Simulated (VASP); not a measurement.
# CoP (P4/mmm) in VASP: single point with PBEsol-based screened hybrid with 25 % exact exchange

Aim: the single point of CoP with PBEsol-based screened hybrid with 25 % exact exchange.

Program: VASP 6.6.1. These are calculated values, not measurements. Logs are shortened: lines on timing, memory, paths and dates and some standing lists are left out, and cuts for length are marked.

### 1 The cell of the first run

It takes space group P4/mmm (No. 123, tetragonal). Conventional cell: a = 2.650 Å, b = 2.650 Å, c = 2.984 Å, α = 90.00°, β = 90.00°, γ = 90.00°. Co (site symmetry 4/mmm) has 8 P at 2.40 Å and 6 Co at 2.65 to 2.98 Å within 3.2 Å. P (site symmetry 4/mmm) has 8 Co at 2.40 Å and 6 P at 2.65 to 2.98 Å within 3.2 Å.

### 2 Single point, PBEsol-based screened hybrid with 25 % exact exchange, collinear spin, ferromagnetic start

The input, POSCAR:

```
CoP
1.0
    2.6503612342      0.0000000000      0.0000000000
    0.0000000000      2.6503612342      0.0000000000
    0.0000000000      0.0000000000      2.9838606989
Co P
1 1
Direct
    0.0000000000      0.0000000000      0.0000000000
    0.5000000000      0.5000000000      0.5000000000
```

The input, INCAR.step1:

```
PREC = Accurate ; ENCUT = 520
EDIFF = 1E-5 ; ISMEAR = -1
SIGMA = 0.05 ; LREAL = F
LASPH = T ; NELM = 200
ALGO = Normal ; ISIF = 2
LWAVE = T ; LCHARG = F
ISPIN = 2 ; MAGMOM = 2 0
LORBIT = 11 ; LMAXMIX = 4
NBANDS = 18 ; GGA = PE
GGA_COMPAT = F
```

The input, INCAR.step2:

```
PREC = Accurate ; ENCUT = 520
EDIFF = 1E-6 ; ISMEAR = -1
SIGMA = 0.05 ; LREAL = F
LASPH = T ; NELM = 200
ALGO = Normal ; ISIF = 2
LWAVE = F ; LCHARG = F
ISPIN = 2 ; MAGMOM = 2 0
LORBIT = 11 ; LMAXMIX = 4
GGA = PS ; LHFCALC = T
AEXX = 0.25 ; HFSCREEN = 0.207
PRECFOCK = Normal ; NBANDS = 18
ISTART = 1 ; GGA_COMPAT = F
```

The input, KPOINTS:

```
Automatic mesh
0
Gamma
  5 5 5
```

Potentials or basis: VASP PAW PBE potentials, release 64 (Co, P).

Started as:

```bash
$ cat potpaw_PBE.64/Co/POTCAR potpaw_PBE.64/P/POTCAR > POTCAR
$ cp INCAR.step1 INCAR
$ mpirun -np 1 vasp_std > vasp.out
$ cp INCAR.step2 INCAR
$ mpirun -np 1 vasp_std > vasp.out
```

OUTCAR:

```text
PREC = Accurate
   ENCUT = 520
   EDIFF = 1E-6
   ISMEAR = -1
   LREAL = F
   LASPH = T
   NELM = 200
   ISIF = 2
   ISPIN = 2
   LORBIT = 11
   GGA = PS
   LHFCALC = T
   AEXX = 0.25
   HFSCREEN = 0.207
   PRECFOCK = Normal
   ISTART = 1

 ion  position               nearest neighbor table
   1  0.000  0.000  0.000-   2 2.40   2 2.40   2 2.40   2 2.40   2 2.40   2 2.40   2 2.40   2 2.40

   2  0.500  0.500  0.500-   1 2.40   1 2.40   1 2.40   1 2.40   1 2.40   1 2.40   1 2.40   1 2.40

  LATTYP: Found a simple tetragonal cell.
 ALAT       =     2.6503612342
 C/A-ratio  =     1.1258317019

  Lattice vectors:

 A1 = (   2.6503612342,   0.0000000000,   0.0000000000)
 A2 = (   0.0000000000,   2.6503612342,   0.0000000000)
 A3 = (   0.0000000000,   0.0000000000,   2.9838606989)

Analysis of symmetry for initial positions (statically):
=====================================================================
 Subroutine PRICEL returns:
 Original cell was already a primitive cell.

 Routine SETGRP: Setting up the symmetry group for a
 simple tetragonal supercell.

 Subroutine GETGRP returns: Found 16 space group operations
 (whereof 16 operations were pure point group operations)
 out of a pool of 16 trial point group operations.

The static configuration has the point symmetry D_4h.

Analysis of symmetry for dynamics (positions and initial velocities):
=====================================================================
 Subroutine PRICEL returns:
 Original cell was already a primitive cell.

 Routine SETGRP: Setting up the symmetry group for a
 simple tetragonal supercell.

 Subroutine GETGRP returns: Found 16 space group operations
 (whereof 16 operations were pure point group operations)
 out of a pool of 16 trial point group operations.

The dynamic configuration has the point symmetry D_4h.

Analysis of structural, dynamic, and magnetic symmetry:
=====================================================================
 Subroutine PRICEL returns:
 Original cell was already a primitive cell.

 Routine SETGRP: Setting up the symmetry group for a
 simple tetragonal supercell.

 Subroutine GETGRP returns: Found 16 space group operations
 (whereof 16 operations were pure point group operations)
 out of a pool of 16 trial point group operations.

The overall configuration has the point symmetry D_4h.

 Subroutine INISYM returns: Found 16 space group operations
 (whereof 16 operations are pure point group operations),
 and found     1 'primitive' translations

----------------------------------------------------------------------------------------

                                     Primitive cell

  volume of cell :      20.9599

  direct lattice vectors                    reciprocal lattice vectors
     2.650361234  0.000000000  0.000000000     0.377307058  0.000000000  0.000000000
     0.000000000  2.650361234  0.000000000     0.000000000  0.377307058  0.000000000
     0.000000000  0.000000000  2.983860699     0.000000000  0.000000000  0.335136288

  length of vectors
     2.650361234  2.650361234  2.983860699     0.377307058  0.377307058  0.335136288

  position of ions in fractional coordinates (direct lattice)
     0.000000000  0.000000000  0.000000000
     0.500000000  0.500000000  0.500000000

  ion indices of the primitive-cell ions
   primitive index   ion index
                 1           1
                 2           2

----------------------------------------------------------------------------------------

 KPOINTS: Automatic mesh

Automatic generation of k-mesh.
 Grid dimensions read from file:
 generate k-points for:    5    5    5

 Generating k-lattice:

  Cartesian coordinates                     Fractional coordinates (reciprocal lattice)
     0.075461412  0.000000000  0.000000000     0.200000000  0.000000000  0.000000000
     0.000000000  0.075461412  0.000000000     0.000000000  0.200000000  0.000000000
     0.000000000  0.000000000  0.067027258     0.000000000  0.000000000  0.200000000

  Length of vectors
     0.075461412  0.075461412  0.067027258

  Shift w.r.t. Gamma in fractional coordinates (k-lattice)
     0.000000000  0.000000000  0.000000000

 Subroutine IBZKPT returns following result:
 ===========================================

 Found     18 irreducible k-points:

 Following reciprocal coordinates:
            Coordinates               Weight
  0.000000  0.000000  0.000000      1.000000
  0.200000  0.000000  0.000000      4.000000
  0.400000  0.000000  0.000000      4.000000
  0.200000  0.200000  0.000000      4.000000
  0.400000  0.200000  0.000000      8.000000
  0.400000  0.400000  0.000000      4.000000
[... 10 lines left out ...]
  0.400000  0.200000  0.400000     16.000000
  0.400000  0.400000  0.400000      8.000000
   k-points           NKPTS =     18   k-points in BZ     NKDIM =    125   number of bands    NBANDS=     18
   number of dos      NEDOS =    301   number of ions     NIONS =      2
   total plane-waves  NPLWV =   9600
   dimension x,y,z NGX =    20 NGY =   20 NGZ =   24
   dimension x,y,z NGXF=    40 NGYF=   40 NGZF=   48
   ions per type =               1   1
   NGX,Y,Z   is equivalent  to a cutoff of  12.55, 12.55, 13.37 a.u.
   NGXF,Y,Z  is equivalent  to a cutoff of  25.09, 25.09, 26.74 a.u.
 SYSTEM =  unknown system
   PREC   = accura    normal or accurate (medium, high low for compatibility)
   ISTART =      1    job   : 0-new  1-cont  2-samecut
   ICHARG =      0    charge: 1-file 2-atom 10-const
   ISPIN  =      2    spin polarized calculation?
   LNONCOLLINEAR =      F non collinear calculations
   LSORBIT =      F    spin-orbit coupling
   LASPH  =      T    aspherical Exc in radial PAW
   ENCUT  =  520.0 eV  38.22 Ry    6.18 a.u.   4.93  4.93  5.55*2*pi/ulx,y,z
   NELM   =    200;   NELMIN=  2; NELMDL=  0     # of ELM steps
   EDIFF  = 0.1E-05   stopping-criterion for ELM
   LREAL  =      F    real-space projection
   EDIFFG = 0.1E-04   stopping-criterion for IOM
   NSW    =      0    number of steps for IOM
   IBRION =     -1    ionic relax: 0-MD 1-quasi-New 2-CG
   NFREE  =      0    steps in history (QN), initial steepest desc. (CG)
   ISIF   =      2    stress and relaxation
   ISYM   =      3    0-nonsym 1-usesym 2-fastsym
   POTIM  = 0.5000    time-step for ionic-motion
   TEBEG  =    0.0;   TEEND  =   0.0 temperature during run
   PSTRESS=    0.0 pullay stress
   NELECT =      14.0000    total number of electrons
   NUPDOWN=      -1.0000    fix difference up-down
   EMIN   =  10.00;   EMAX   =-10.00  energy-range for DOS
   EFERMI =   0.00;   METHOD = LEGACY
   ISMEAR =    -1;   SIGMA  =   0.05  broadening in eV -4-tet -1-fermi 0-gaus
   EFERMI_NEDOS =   21; number of points for ismear=-14 and -15
   IALGO  =     38    algorithm
   IMIX   =      1    mixing-type and parameters
     AMIX     =   0.40;   BMIX     =  1.00
     AMIX_MAG =   1.60;   BMIX_MAG =  1.00
  volume/ion in A,a.u.               =      10.48        70.72
  Fermi-wavevector in a.u.,A,eV,Ry     =   1.431049  2.704291 27.863402  2.047902
  Thomas-Fermi vector in A             =   2.550828
   LORBIT       =     11    0 simple, 1 ext, 2 COOP (PROOUT), +10 PAW based schemes
   GGA     = PS    functional components
   LHFCALC =     T    Hartree Fock is set to
   PRECFOCK=normal    Normal, Fast or Accurate (Low or Medium for compatibility)
   ENCUT4O =  -1.0   cutoff for four orbital integrals eV
   NKREDX  =     1    reduce k-point grid by
   NKREDY  =     1    reduce k-point grid by
   NKREDZ  =     1    reduce k-point grid by
   AEXX    =    0.2500 exact exchange contribution
   HFSCREEN=    0.2070 screening length (either q_TF or 0.3 A-1)
   HFSCREENC=   0.2070 screening length for correlation (either q_TF or 0.3 A-1)
   ENCUTFOCK=  -1.0 apply spherical cutoff to Coloumb kernel
   IVDW    =     0    specifies the selected vdW correction
   LEPSILON=     F    determine dielectric tensor
   LRPA    =     F    only Hartree local field effects (RPA)
 spin polarized calculation
  energy-cutoff  :      520.00
  volume of cell :       20.96
 maximum number of plane-waves:       580
 NGX is ok and might be reduce to    20
  NGX = 16; NGY = 16; NGZ = 18

 number of electron      13.9999991 magnetization       0.6401028

 Free energy of the ion-electron system (eV)
  ---------------------------------------------------
  ext. energy  EPLUGINS =         0.00000000
  ---------------------------------------------------
  free energy    TOTEN  =       -16.14505478 eV

  energy without entropy =      -16.14249640  energy(sigma->0) =      -16.14377559

 E-fermi :  13.1110     XC(G=0): -10.8621

 val. band max:       12.8252378665   @ k =   0.4000   0.0000   0.4000
 cond. band min:      13.1128184938   @ k =   0.2000   0.0000   0.2000
 fundamental gap:      0.2875806273
 Fermi energy:        13.1110418276

 spin component 1

 k-point     1 :       0.0000    0.0000    0.0000
  band No.  band energies     occupation
      1      -5.2727      1.00000
      2       6.9452      1.00000
      3       7.2820      1.00000
      4      10.3607      1.00000
      5      10.3607      1.00000
      6      10.4314      1.00000
[... 10 lines left out ...]
     17      36.4772      0.00000
     18      36.7745      0.00000

 k-point     2 :       0.2000    0.0000    0.0000
  band No.  band energies     occupation
      1      -4.3980      1.00000
      2       6.5017      1.00000
      3       7.4975      1.00000
      4       8.8133      1.00000
      5       9.7879      1.00000
      6      10.4215      1.00000
[... 10 lines left out ...]
     17      35.4774      0.00000
     18      37.2695      0.00000
[... 316 lines left out ...]
 k-point    18 :       0.4000    0.4000    0.4000
  band No.  band energies     occupation
      1       2.1489      1.00000
      2       4.9992      1.00000
      3       5.1324      1.00000
      4       8.5237      1.00000
      5       9.7437      1.00000
      6      10.0930      1.00000
[... 10 lines left out ...]
     17      40.3536      0.00000
     18      43.1222      0.00000
 Fermi energy:        13.1110418276

 spin component 2

 k-point     1 :       0.0000    0.0000    0.0000
  band No.  band energies     occupation
      1      -5.4198      1.00000
      2       8.0541      1.00000
      3       9.5790      1.00000
      4      10.9453      1.00000
      5      11.3704      1.00000
      6      11.6527      1.00000
[... 10 lines left out ...]
     17      36.2207      0.00000
     18      36.7652      0.00000

 k-point     2 :       0.2000    0.0000    0.0000
  band No.  band energies     occupation
      1      -4.5440      1.00000
      2       7.4158      1.00000
      3       8.8767      1.00000
      4       9.4039      1.00000
      5      10.5836      1.00000
      6      11.7178      1.00000
[... 10 lines left out ...]
     17      35.4781      0.00000
     18      37.1395      0.00000
[... 316 lines left out ...]
 k-point    18 :       0.4000    0.4000    0.4000
  band No.  band energies     occupation
      1       2.1143      1.00000
      2       5.2122      1.00000
      3       5.2983      1.00000
      4       8.5174      1.00000
      5      11.1856      1.00000
      6      11.6524      1.00000
[... 10 lines left out ...]
     17      40.3061      0.00000
     18      43.0134      0.00000

------------------------ aborting loop because EDIFF is reached ----------------------------------------

  FORCE on cell =-STRESS in cart. coord.  units (eV):
  Direction    XX          YY          ZZ          XY          YZ          ZX
  --------------------------------------------------------------------------------------
  -------------------------------------------------------------------------------------
  Total       -0.0272634     -0.0272634     -0.0066237      0.0000000     -0.0000000      0.0000000
  in kB       -2.0840218     -2.0840218     -0.5063201      0.0000000     -0.0000000      0.0000000
  external PRESSURE =      -1.5581212 kB  Pullay stress =       0.0000000 kB

 VOLUME and BASIS-vectors are now :
 -----------------------------------------------------------------------------
  energy-cutoff  :      520.00
  volume of cell :       20.96
      direct lattice vectors                 reciprocal lattice vectors
     2.650361234  0.000000000  0.000000000     0.377307058  0.000000000  0.000000000
     0.000000000  2.650361234  0.000000000     0.000000000  0.377307058  0.000000000
     0.000000000  0.000000000  2.983860699     0.000000000  0.000000000  0.335136288

 POSITION                                       TOTAL-FORCE (eV/Angst)
 -----------------------------------------------------------------------------------
      0.00000      0.00000      0.00000         0.000000      0.000000      0.000000
      1.32518      1.32518      1.49193         0.000000      0.000000      0.000000
 -----------------------------------------------------------------------------------
    total drift:                                0.000001      0.000001     -0.000010

  FREE ENERGIE OF THE ION-ELECTRON SYSTEM (eV)
  ---------------------------------------------------
  free  energy   TOTEN  =       -16.1450547780 eV

  energy  without entropy=      -16.1424964018  energy(sigma->0) =      -16.14377559

 total charge

# of ion       s       p       d       tot
------------------------------------------
    1        0.413   0.573   7.652   8.639
    2        1.078   1.308   0.000   2.385
--------------------------------------------------
tot          1.491   1.881   7.652  11.024

 magnetization (x)

# of ion       s       p       d       tot
------------------------------------------
    1       -0.011  -0.034   0.803   0.758
    2        0.014  -0.026   0.000  -0.012
--------------------------------------------------
tot          0.004  -0.061   0.803   0.746
```

It took 71 min on 1 thread of Intel Xeon 8259CL, shared host; peak memory 0.25 GiB.

Results:

| Item | Value |
| --- | --- |
| Free energy | -16.1451 eV |
| Pressure | -0.2 GPa |
| Net moment | 0.64 μB per cell |
| Site moments | Co +0.76; P -0.01 μB |
| Valence electrons inside the program's atomic spheres | Co 8.64; P 2.38 |

Caveat: the k points lie up to 0.47 Å⁻¹ apart; the PAW data sets were made with another functional, which shifts forces and pressure a little; a cell with one magnetic atom can't hold antiferromagnetic order, which such compounds often take.
